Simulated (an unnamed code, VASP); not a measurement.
# VInS3: VASP beside the unnamed code, part 2 of 2

One calculation is typed for both programs; each brings its own data sets. How far apart do they land? The cell is generated by rule, not measured, and may not be a known phase. The cell is taken from a series of runs on this material, whose earlier steps may have relaxed, scaled, displaced or heated it; both programs get it as it stands.

VASP 6.6.1 and the unnamed code.

So far: The starting structure; VASP: zone-centre phonons, PBEsol.

## 2. VASP: zone-centre phonons, PBEsol (continued)

Level of this step: PBEsol, no spin polarisation; plane waves and PAW (In_d, V_sv, S); invented cell (VASP).

Numbers of over 12 decimals in the logs are rounded to 6 here.

OUTCAR, selected parts (step 2):

```text
ion  position               nearest neighbor table
   1  0.000  0.000  0.000-   3 3.24   4 3.24   5 3.24   4 3.24   5 3.24   3 3.24   5 3.24   5 3.24
                             3 3.24   4 3.24   4 3.24   3 3.24
   2  0.500  0.500  0.500-   3 2.29   4 2.29   5 2.29   3 2.29   4 2.29   5 2.29
   3  0.500  0.500  0.000-   2 2.29   2 2.29   1 3.24   1 3.24   1 3.24   1 3.24
   4  0.500  0.000  0.500-   2 2.29   2 2.29   1 3.24   1 3.24   1 3.24   1 3.24
   5  0.000  0.500  0.500-   2 2.29   2 2.29   1 3.24   1 3.24   1 3.24   1 3.24

  LATTYP: Found a simple cubic cell.
 ALAT       =     4.5791567302

 Subroutine GETGRP returns: Found 48 space group operations
 (whereof 48 operations were pure point group operations)

The static configuration has the point symmetry O_h .

 Found     35 irreducible k-points:

   k-points           NKPTS =     35   k-points in BZ     NKDIM =     35   number of bands    NBANDS=     28

   dimension x,y,z NGX =    36 NGY =   36 NGZ =   36
   dimension x,y,z NGXF=    72 NGYF=   72 NGZF=   72

   ENCUT  =  500.0 eV  36.75 Ry    6.06 a.u.   8.35  8.35  8.35*2*pi/ulx,y,z

   NELECT =      44.0000    total number of electrons

 k-points in reciprocal lattice and weights: Automatic mesh
   0.00000000  0.00000000  0.00000000       0.002
   0.12500000  0.00000000  0.00000000       0.012
   0.25000000  0.00000000  0.00000000       0.012
   0.37500000  0.00000000  0.00000000       0.012
   0.50000000  0.00000000  0.00000000       0.006
   0.12500000  0.12500000  0.00000000       0.023
   0.25000000  0.12500000  0.00000000       0.047
   0.37500000  0.12500000  0.00000000       0.047
   0.50000000  0.12500000  0.00000000       0.023
[...]
0.50000000  0.50000000  0.37500000       0.012
   0.50000000  0.50000000  0.50000000       0.002

 average (electrostatic) potential at core
       1 -94.0931       2 -74.8403       3 -85.1808       4 -85.1808       5 -85.1808

  Total       -0.0112529     -0.0112529     -0.0112529      0.0000000     -0.0000000      0.0000000
  in kB       -0.1877659     -0.1877659     -0.1877659      0.0000000     -0.0000000      0.0000000
[...]
POSITION                                       TOTAL-FORCE (eV/Angst)
 -----------------------------------------------------------------------------------
      0.00000      0.00000      0.00000         0.000000      0.000000      0.000000
      2.28958      2.28958      2.28958         0.000000      0.000000      0.000000
      2.28958      2.28958      0.00000         0.000000      0.000000      0.000000
      2.28958      0.00000      2.28958         0.000000      0.000000      0.000000
      0.00000      2.28958      2.28958         0.000000      0.000000      0.000000
 -----------------------------------------------------------------------------------
    total drift:                                0.000000      0.000000      0.000000

 Eigenvectors and eigenvalues of the dynamical matrix
 ----------------------------------------------------

   1 f  =    9.950609 THz    62.521518 2PiTHz  331.916577 cm-1    41.152392 meV
             X         Y         Z           dx          dy          dz
      0.000000  0.000000  0.000000     0.004893    0.004504    0.000000
      2.289578  2.289578  2.289578    -0.243676   -0.224298   -0.000000
      2.289578  2.289578  0.000000    -0.175443   -0.161492    0.000000
      2.289578  0.000000  2.289578    -0.175443    0.596803   -0.000000
      0.000000  2.289578  2.289578     0.648363   -0.161492   -0.000000

   2 f  =    9.950609 THz    62.521518 2PiTHz  331.916577 cm-1    41.152392 meV
             X         Y         Z           dx          dy          dz
      0.000000  0.000000  0.000000    -0.000000   -0.000000    0.006650
      2.289578  2.289578  2.289578     0.000000    0.000000   -0.331191
      2.289578  2.289578  0.000000     0.000000    0.000000    0.881220
      2.289578  0.000000  2.289578     0.000000   -0.000000   -0.238453
      0.000000  2.289578  2.289578    -0.000000    0.000000   -0.238453

   3 f  =    9.950609 THz    62.521518 2PiTHz  331.916577 cm-1    41.152392 meV
             X         Y         Z           dx          dy          dz
      0.000000  0.000000  0.000000     0.004504   -0.004893   -0.000000
      2.289578  2.289578  2.289578    -0.224298    0.243676    0.000000
      2.289578  2.289578  0.000000    -0.161492    0.175443    0.000000
      2.289578  0.000000  2.289578    -0.161492   -0.648363   -0.000000
      0.000000  2.289578  2.289578     0.596803    0.175443   -0.000000

   4 f  =    2.172431 THz    13.649786 2PiTHz   72.464493 cm-1     8.984448 meV
             X         Y         Z           dx          dy          dz
      0.000000  0.000000  0.000000     0.000000    0.000000   -0.000000
      2.289578  2.289578  2.289578    -0.000000   -0.000000    0.000000
      2.289578  2.289578  0.000000     0.112145   -0.697546    0.000000
      2.289578  0.000000  2.289578    -0.112145   -0.000000    0.029204
      0.000000  2.289578  2.289578    -0.000000    0.697546   -0.029204

   5 f  =    2.172431 THz    13.649786 2PiTHz   72.464493 cm-1     8.984448 meV
             X         Y         Z           dx          dy          dz
      0.000000  0.000000  0.000000     0.000000   -0.000000    0.000000
      2.289578  2.289578  2.289578    -0.000000   -0.000000   -0.000000
      2.289578  2.289578  0.000000     0.006540   -0.028527   -0.000000
      2.289578  0.000000  2.289578    -0.006540   -0.000000   -0.706501
      0.000000  2.289578  2.289578    -0.000000    0.028527    0.706501

   6 f  =    2.172431 THz    13.649786 2PiTHz   72.464493 cm-1     8.984448 meV
             X         Y         Z           dx          dy          dz
      0.000000  0.000000  0.000000     0.000000   -0.000000    0.000000
      2.289578  2.289578  2.289578    -0.000000    0.000000   -0.000000
      2.289578  2.289578  0.000000     0.698127    0.112319   -0.000000
      2.289578  0.000000  2.289578    -0.698127    0.000000    0.001927
      0.000000  2.289578  2.289578    -0.000000   -0.112319   -0.001927

   7 f  =    1.747614 THz    10.980581 2PiTHz   58.294117 cm-1     7.227546 meV
             X         Y         Z           dx          dy          dz
      0.000000  0.000000  0.000000     0.544161    0.147310    0.000819
      2.289578  2.289578  2.289578    -0.751047   -0.203316   -0.001131
      2.289578  2.289578  0.000000     0.067133    0.018174   -0.000377
      2.289578  0.000000  2.289578     0.067133   -0.067689    0.000101
      0.000000  2.289578  2.289578    -0.250042    0.018174    0.000101

   8 f  =    1.747614 THz    10.980581 2PiTHz   58.294117 cm-1     7.227546 meV
             X         Y         Z           dx          dy          dz
      0.000000  0.000000  0.000000    -0.146346    0.540944   -0.061437
      2.289578  2.289578  2.289578     0.201986   -0.746607    0.084795
      2.289578  2.289578  0.000000    -0.018055    0.066736    0.028230
      2.289578  0.000000  2.289578    -0.018055   -0.248564   -0.007579
      0.000000  2.289578  2.289578     0.067246    0.066736   -0.007579

   9 f  =    1.747614 THz    10.980581 2PiTHz   58.294117 cm-1     7.227546 meV
             X         Y         Z           dx          dy          dz
      0.000000  0.000000  0.000000    -0.016840    0.059090    0.560390
      2.289578  2.289578  2.289578     0.023242   -0.081555   -0.773446
      2.289578  2.289578  0.000000    -0.002078    0.007290   -0.257499
      2.289578  0.000000  2.289578    -0.002078   -0.027152    0.069135
      0.000000  2.289578  2.289578     0.007738    0.007290    0.069135

  10 f/i=    0.020796 THz     0.130664 2PiTHz    0.693672 cm-1     0.086004 meV
             X         Y         Z           dx          dy          dz
      0.000000  0.000000  0.000000     0.601131   -0.290803    0.036104
      2.289578  2.289578  2.289578     0.388055   -0.187725    0.023307
      2.289578  2.289578  0.000000     0.315246   -0.152503    0.018734
      2.289578  0.000000  2.289578     0.315246   -0.150892    0.018934
      0.000000  2.289578  2.289578     0.311915   -0.152503    0.018934

  11 f/i=    0.020796 THz     0.130664 2PiTHz    0.693672 cm-1     0.086004 meV
             X         Y         Z           dx          dy          dz
      0.000000  0.000000  0.000000    -0.290405   -0.602211   -0.015340
      2.289578  2.289578  2.289578    -0.187468   -0.388752   -0.009903
      2.289578  2.289578  0.000000    -0.152294   -0.315812   -0.007960
      2.289578  0.000000  2.289578    -0.152294   -0.312475   -0.008045
      0.000000  2.289578  2.289578    -0.150685   -0.315812   -0.008045

  12 f/i=    0.020796 THz     0.130664 2PiTHz    0.693672 cm-1     0.086004 meV
             X         Y         Z           dx          dy          dz
      0.000000  0.000000  0.000000    -0.039183    0.001889    0.667600
      2.289578  2.289578  2.289578    -0.025294    0.001220    0.430963
      2.289578  2.289578  0.000000    -0.020548    0.000991    0.346404
      2.289578  0.000000  2.289578    -0.020548    0.000980    0.350103
      0.000000  2.289578  2.289578    -0.020331    0.000991    0.350103

  13 f/i=    2.284311 THz    14.352747 2PiTHz   76.196399 cm-1     9.447145 meV
             X         Y         Z           dx          dy          dz
      0.000000  0.000000  0.000000     0.025354    0.015325   -0.483774
      2.289578  2.289578  2.289578     0.016420    0.009925   -0.313311
      2.289578  2.289578  0.000000    -0.029373   -0.017754    0.189220
      2.289578  0.000000  2.289578    -0.029373   -0.005994    0.560472
      0.000000  2.289578  2.289578    -0.009917   -0.017754    0.560472

  14 f/i=    2.284311 THz    14.352747 2PiTHz   76.196399 cm-1     9.447145 meV
             X         Y         Z           dx          dy          dz
      0.000000  0.000000  0.000000     0.452898   -0.171650    0.018298
      2.289578  2.289578  2.289578     0.293315   -0.111167    0.011850
      2.289578  2.289578  0.000000    -0.524701    0.198863   -0.007157
      2.289578  0.000000  2.289578    -0.524701    0.067138   -0.021199
      0.000000  2.289578  2.289578    -0.177143    0.198863   -0.021199

  15 f/i=    2.284311 THz    14.352747 2PiTHz   76.196399 cm-1     9.447145 meV
             X         Y         Z           dx          dy          dz
      0.000000  0.000000  0.000000    -0.170750   -0.453008   -0.023299
      2.289578  2.289578  2.289578    -0.110585   -0.293386   -0.015089
      2.289578  2.289578  0.000000     0.197821    0.524829    0.009113
      2.289578  0.000000  2.289578     0.197821    0.177186    0.026993
      0.000000  2.289578  2.289578     0.066786    0.524829    0.026993

 ELASTIC MODULI CONTR FROM IONIC RELAXATION (kBar)
 Direction    XX          YY          ZZ          XY          YZ          ZX
 --------------------------------------------------------------------------------
 XX           0.0000      0.0000      0.0000      0.0000      0.0000      0.0000
 YY           0.0000      0.0000      0.0000      0.0000      0.0000      0.0000
 ZZ           0.0000      0.0000      0.0000      0.0000      0.0000      0.0000
 XY           0.0000      0.0000      0.0000      0.0000      0.0000      0.0000
 YZ           0.0000      0.0000      0.0000      0.0000      0.0000      0.0000
 ZX           0.0000      0.0000      0.0000      0.0000      0.0000      0.0000
 --------------------------------------------------------------------------------
```

This run has no spin polarisation, so a moment on V, if there is one, isn't seen.

## 3. The unnamed code: zone-centre phonons, PBEsol

The unnamed code runs on its PAW soft_1 files.

The same cell, functional, mesh and smearing now go to the unnamed code, which takes its cutoff from its data sets.

The input, input.yaml:

```yaml
crystal:
  lattice:
    - [4.5791567302, 0.0, 0.0]
    - [0.0, 4.5791567302, 0.0]
    - [0.0, 0.0, 4.5791567302]
  atoms:
    - { symbol: In, position: [0.0, 0.0, 0.0] }
    - { symbol: V, position: [0.5, 0.5, 0.5] }
    - { symbol: S, position: [0.5, 0.5, 0.0] }
    - { symbol: S, position: [0.5, 0.0, 0.5] }
    - { symbol: S, position: [0.0, 0.5, 0.5] }
kpoints:
  mp_grid: { grid: [8, 8, 8] }
hamiltonian:
  xc: pbesol
  pseudopotentials: { kind: paw, paw: { folder: soft_1 }, xc_functional: pbe }
scf:
  occupations: { method: methfessel_paxton, width: 0.2 }
output:
  eigenvalues: true
phonons:
  method: dfpt
```

Launch:

```
$ dft run input.yaml --threads 4 --pin off --max-ram 16384MiB --backend cpu --events-out ev --progress --plain --runs-dir out
```

What it wrote:

```text
zone centre: on kpoints.mp_grid the ground state, and the responses unless they are solved on pairs of k-points, stand on 125 of the mesh's 512 k-points, reduced under 8 symmetry operations, with k and −k counted as one. Each operation leaves every solved displacement unchanged or reverses it
Engine: dft, aarch64-unknown-linux-gnu
Pseudopotentials: kind: paw
Pseudopotential: In, paw, valence charge 13, recommended cutoff 420 eV (normal), soft_1/In.paw
Pseudopotential: V, paw, valence charge 13, recommended cutoff 420 eV (normal), soft_1/V.paw
Pseudopotential: S, paw, valence charge 6, recommended cutoff 420 eV (normal), soft_1/S.paw
Functional definition: PBEsol
  exchange = pbesol_x
  correlation = pbesol_c
Crystal: 5 atoms, lattice volume = 96.019 Å³
Basis set: ecut = 420 eV, 1863 PW (Γ), exchange–correlation on 64×64×64 points (8 copies of the dense FFT grid, shifted against one another)
Bands: 27, of which v1, the nominal top of the filled ones, is band 22 counted from 1 (21 counted from 0)
Symmetry: 48 space group operations
k-points: 125 of 512 (irreducible under 8 space group operations)
Non-local potential: In, projectors of the file, l = 0: 2, l = 1: 2, l = 2: 2, l = 3: 1
Non-local potential: V, projectors of the file, l = 0: 3, l = 1: 2, l = 2: 3, l = 3: 1
Non-local potential: S, projectors of the file, l = 0: 2, l = 1: 2, l = 2: 1
PAW form: soft (Blöchl's): semilocal exchange-correlation on the pseudo side does not see the compensation charge
PAW frozen core: In, regenerated for the run's functional, and the local potential with it (the file was generated under x = pbe(κ = 0.804, μ = 0.219515), c = pbe(β = 0.066725))
PAW frozen core: V, regenerated for the run's functional, and the local potential with it (the file was generated under x = pbe(κ = 0.804, μ = 0.219515), c = pbe(β = 0.066725))
PAW frozen core: S, regenerated for the run's functional, and the local potential with it (the file was generated under x = pbe(κ = 0.804, μ = 0.219515), c = pbe(β = 0.066725))
PAW one-centre angular grid: In, 590 points (default); XC on 64 Gauss nodes
PAW one-centre angular grid: V, 590 points (default); XC on 64 Gauss nodes
PAW one-centre angular grid: S, 110 points (default); XC on 64 Gauss nodes
Initial density: superposition of atomic densities (chi_scale 0.1, normalization cell, long waves kept (reshape's long-wave potential 0.00 eV rms))
Initial wavefunctions: pseudopotential atomic-orbital guess
Functional: x = pbesol(κ = 0.804, μ = 0.123457), c = pbesol(β = 0.046)
SCF iter   1: F=—  HF=-11068.973007 eV  |F-HF|=—  |Δ(HF+E_count)|=         —  Δρ=1.11e-1  dr2=2.20e1  ethr=3.10e-3  ⟨swp⟩=7.8  Hψ=35960  notcnv=0  defer=6
automatic band count: the SCF goes on with 32 bands, as 27 were too few: the levels above may hold too much charge
preconditioner: auto → Kerker (q_TF=auto, 2.396 Å⁻¹)  [metal: Δε(μ)=0.013 eV  Ē_g=11.199 eV  σ=0.200 eV  W_gap=0.05  n_scr=26 (ndim 8)  ℏωp=22.7 eV  f_vac=0.000  D(μ)=5.23/eV (n_scr^D=56)]
SCF iter   2: F=—  HF=-11067.981210 eV  |F-HF|=—  |Δ(HF+E_count)|=   9.92e-1  S|Δr|=    0.00e0  Δρ=5.74e-2  dr2=6.55e0  ethr=3.10e-3  ⟨swp⟩=2.0  Hψ=5369  notcnv=0  defer=101
SCF iter   3: F=—  HF=-11067.479098 eV  |F-HF|=—  |Δ(HF+E_count)|=   5.02e-1  S|Δr|=    0.00e0  Δρ=1.06e-2  dr2=2.31e-1  ethr=3.10e-3  ⟨swp⟩=2.1  Hψ=4912  notcnv=0  defer=95
SCF iter   4: F=—  HF=-11067.465281 eV  |F-HF|=—  |Δ(HF+E_count)|=   1.38e-2  S|Δr|=    0.00e0  Δρ=3.12e-3  dr2=9.41e-3  ethr=5.25e-4  ⟨swp⟩=1.0  Hψ=4979  notcnv=0  defer=237
SCF iter   5: F=—  HF=-11067.464599 eV  |F-HF|=—  |Δ(HF+E_count)|=   6.82e-4  S|Δr|=    0.00e0  Δρ=9.78e-4  dr2=1.21e-3  ethr=2.14e-5  ⟨swp⟩=1.6  Hψ=4004  notcnv=0  defer=237
SCF iter   6: F=—  HF=-11067.464521 eV  |F-HF|=—  |Δ(HF+E_count)|=   7.82e-5  S|Δr|=    0.00e0  Δρ=4.25e-4  dr2=2.19e-4  ethr=2.76e-6  ⟨swp⟩=2.3  Hψ=5230  notcnv=0  defer=237
SCF iter   7: F=—  HF=-11067.464502 eV  |F-HF|=—  |Δ(HF+E_count)|=   1.83e-5  S|Δr|=    0.00e0  Δρ=1.01e-4  dr2=1.15e-5  ethr=4.98e-7  ⟨swp⟩=1.8  Hψ=4480  notcnv=0  defer=237
SCF iter   8: F=—  HF=-11067.464503 eV  |F-HF|=—  |Δ(HF+E_count)|=   6.07e-7  S|Δr|=    0.00e0  Δρ=2.72e-5  dr2=1.03e-6  ethr=2.62e-8  ⟨swp⟩=2.2  Hψ=5764  notcnv=0  defer=237
SCF iter   9: F=—  HF=-11067.464503 eV  |F-HF|=—  |Δ(HF+E_count)|=   2.85e-7  S|Δr|=    0.00e0  Δρ=3.65e-6  dr2=1.55e-8  ethr=2.35e-9  ⟨swp⟩=1.6  Hψ=4207  notcnv=0  defer=237
SCF iter  10: F=—  HF=-11067.464503 eV  |F-HF|=—  |Δ(HF+E_count)|=   1.40e-9  S|Δr|=    0.00e0  Δρ=7.71e-7  dr2=9.51e-10  ethr=3.53e-11  ⟨swp⟩=2.4  Hψ=6037  notcnv=0  defer=237
SCF iter  11: F=—  HF=-11067.464503 eV  |F-HF|=—  |Δ(HF+E_count)|=  2.00e-11  S|Δr|=    0.00e0  Δρ=2.29e-7  dr2=5.81e-11  ethr=2.16e-12  ⟨swp⟩=2.0  Hψ=5837  notcnv=0  defer=237
SCF iter  12: F=-11067.464503 eV  HF=-11067.464503 eV  |F-HF|=3.64e-12  |Δ(HF+E_count)|=  2.00e-11  S|Δr|=    0.00e0  Δρ=3.71e-8  dr2=1.43e-12  ethr=1.00e-12  ⟨swp⟩=13.4  Hψ=21392  notcnv=0
SCF 1 converged in 12 iterations: F = -11067.464503 eV  dr2 = 1.43e-12
  greatest PAW one-centre occupation: 1.000 electrons in one spin orbital (limit 2), on the V atom at site 1 (counted from 0), in its partial waves of l = 0
DFPT response loops at Γ: preconditioner auto → Kerker (q_TF=auto, 2.396 Å⁻¹) (partly filled bands, converged f_vac=0.000); β = 1.00, the filter's whole step (`scf.mixing.beta` (0.50) is not read by the response loops under this deck's `scf.mixing.preconditioner`; to damp them name `kerker` or `kerker_dos`, under which they read `scf.mixing.beta`, and type it under 1.00, their step now; both keys bind the ground state too); Broyden in place of MSR1
SCF converged after 12 iterations
Stability not checked: this state was not tested for a lower state beside it, because cold or Methfessel-Paxton smearing, or corrected tetrahedra, fill the levels in a way that the test cannot read (fill_not_monotonic; see scf.lower_state_search)
Free energy (F): -11067.464503 eV
Harris-Foulkes:  -11067.464503 eV  (|F-HF|=3.64e-12)
Internal energy: -11067.445656 eV  (E = F + TS)
E sigma→0 (E₀):  -11067.459791 eV
Entropy (-TS):   -0.018847 eV (-3.769 meV/atom)
Fermi energy:    8.750439 eV
--- Per-component energies (eV) ---
  E_band       = -249.840566
  E_kinetic    = 827.299030
  E_local      = -2936.281215  (includes V_loc(G=0)·N_el)
  E_nonlocal   = 514.295101
  E_hartree    = 1168.867713
  E_xc         = -520.904226
  E_vxc        = -483.332874  (∫ρ·V_xc dr)
  E_paw        = -7008.401444  (= ΣΔE_a)
  E_vpaw       = -509.557134  (= ΣTr[D̂ρ^β])
  E_aug_tail   = 0.001108  (compensation charges beyond the density's cutoff)
  E_ewald      = -3112.893153
  E_core_change = 0.571431  (= ΣΔE_core)
  E_smearing   = -0.018847  (= −TS)
  E_closure    = -0.000000  (closes the sum)
  Σ components = -11067.464503   (vs F -11067.464503, Δ=0.00e0)
--- Band table (eV; the first three rows and the last of 125) ---
  k-point 0: bands = [... 18 lower, 7.4046, 7.8562, 7.8562, 7.8562, 8.1432, 8.1432, 8.1432, 9.3319, ... 6 higher]
  k-point 1: bands = [... 18 lower, 7.3028, 7.7559, 7.8610, 7.8936, 7.8936, 8.6144, 8.6144, 9.3387, ... 6 higher]
  k-point 2: bands = [... 18 lower, 7.0781, 7.8728, 7.9704, 7.9704, 7.9916, 9.2363, 9.2363, 9.3514, ... 6 higher]
  k-point 124: bands = [... 18 lower, 5.2562, 9.0711, 9.0711, 9.0711, 9.6338, 9.6338, 9.6338, 14.2090, ... 6 higher]
--- Phonons (Γ-DFPT): 4 representative perturbations + reference, on 125 of 512 k-points (Σ response iterations 12) ---
  k mesh reduced under 8 symmetry operations, with k and −k counted as one. Each operation leaves every solved displacement unchanged or reverses it
  ASR residual: 1.817e-5 → 0.000e0 eV/Å²; symmetrization residual: 7.889e-6 eV/Å²
  ASR residual per site (eV/Å²): 1.62e-5 1.82e-5 1.08e-5 1.08e-5 1.08e-5
  Γ frequencies (cm⁻¹): -76.80 -76.80 -76.80 0.00 0.00 0.00 58.48 58.48 58.48 71.36 71.36 71.36 331.87 331.87 331.87
  non-analytic LO–TO correction: not included (Born effective charges unavailable; polar crystals: no LO–TO splitting at Γ)
```

Run time: 44 s. Hardware: 4 threads of Arm Neoverse V1, shared host; peak memory 1.4 GiB.

## 4. Differences

Known differences besides the potentials themselves: the cutoff is 420 eV in the unnamed code and 500 eV in VASP; the unnamed code makes its cores anew for this functional, VASP keeps those of its PBE data sets. Total energies have different zeros and are not compared.

The two programs side by side:

```tsv
quantity	unnamed code	VASP	difference
optical mode 1 to 3 (imaginary, printed as negative) (cm⁻¹)	-76.8	-76.2	-0.6
optical mode 4 to 6 (cm⁻¹)	58.5	58.3	+0.32 %
optical mode 7 to 9 (cm⁻¹)	71.4	72.5	-1.52 %
optical mode 10 to 12 (cm⁻¹)	331.9	331.9	-0.01 %
```

Modes are paired by rising frequency, not by their patterns, so a pair may set unlike modes beside each other; they are those without the splitting of longitudinal modes.

## 5. Results

```json
{
 "r.m.s. difference of the optical zone-centre modes, each program's sorted by frequency (zone-centre phonons, PBEsol)": "0.64 cm⁻¹",
 "difference in optical mode 7 to 9 (zone-centre phonons, PBEsol)": "-1.5 %"
}
```

What this shows: The r.m.s. difference of the optical zone-centre modes, each program's sorted by frequency is 0.64 cm⁻¹ (zone-centre phonons, PBEsol). Among the rows given in per cent, the largest difference of the zone-centre phonons, PBEsol pair is in optical mode 7 to 9, -1.5 %. How closely two codes agree says nothing of how well the functional describes the real material.

[Lines on the potential files, build, host, timing and source positions are cut from VASP's logs without a mark.]

[Logs are printed without paths, hosts, clocks, repeated set-up lines and the standing remarks that a program may print on its own settings, such as how far it seeks lower states.]

[Hosts, paths, dates, database ids (printed as entryN), source tags and the programs' standing remarks are cut or masked in the printed files.]

[VASP runs that did not converge can be left out without a line of their own.]
